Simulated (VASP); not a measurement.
Computed with PBEsol GGA, VASP's PBE PAW potentials (set 64) (plane waves; VASP 6.6.1).

VASP input:

**INCAR**
```
SYSTEM = ZnCl2
PREC = Accurate
ENCUT = 300
EDIFF = 1E-6
NELM = 100
ALGO = Normal
LREAL = .FALSE.
LASPH = .TRUE.
ISMEAR = 0
SIGMA = 0.01
GGA = PS
LMAXMIX = 4
LWAVE = .FALSE.
LCHARG = .FALSE.
ISIF = 2
```

POSCAR:
```
ZnCl2
1
   -2.8630230000     2.8630230000     5.0571720000
    2.8630230000    -2.8630230000     5.0571720000
    2.8630230000     2.8630230000    -5.0571720000
Zn Cl
2 4
Direct
  0.7500000000   0.2500000000   0.5000000000
  0.0000000000   0.0000000000   0.0000000000
  0.1076300000   0.1250000000   0.4826300000
  0.8750000000   0.3576300000   0.9826300000
  0.6423700000   0.6250000000   0.5173700000
  0.3750000000   0.8923700000   0.0173700000
```

File KPOINTS:
```
Regular mesh
0
Gamma
  5 5 5
```

POTCAR, in this order: Zn Cl (PBE.64 set). Program: vasp_std.

At this cut-off the stress carries a Pulay error, which pulls relaxed volumes low.

### Question
What does the run give for the energy per atom (σ→0), pressure, band gap (on the k-mesh)?

### Answer

```json
{
 "energy per atom (σ→0)": "-2.955 eV/atom",
 "band gap (on the k-mesh)": "3.78 eV",
 "pressure": "-3.22 GPa"
}
```

**OSZICAR**
```
...
DAV:   9    -0.177276905477E+02    0.53340E-02   -0.52859E-02  1552   0.574E+00    0.250E-01
DAV:  10    -0.177286267211E+02   -0.93617E-03   -0.85753E-03  1326   0.723E-01    0.112E-01
DAV:  11    -0.177289713263E+02   -0.34461E-03   -0.11278E-03  1812   0.592E-01    0.474E-02
DAV:  12    -0.177290354808E+02   -0.64154E-04   -0.54927E-04  1333   0.211E-01    0.388E-02
DAV:  13    -0.177290340371E+02    0.14437E-05   -0.73123E-05  1661   0.726E-02    0.171E-02
DAV:  14    -0.177290343970E+02   -0.35988E-06   -0.16140E-05  1585   0.488E-02    0.581E-03
DAV:  15    -0.177290352108E+02   -0.81388E-06   -0.80054E-06  1284   0.343E-02
   1 F= -.17729035E+02 E0= -.17729035E+02  d E =-.282987E-13
```

The structure comes from a computed database's ZnCl2 entry (I-42d); how it stands against other phases isn't given here. The cell was not relaxed at this level.
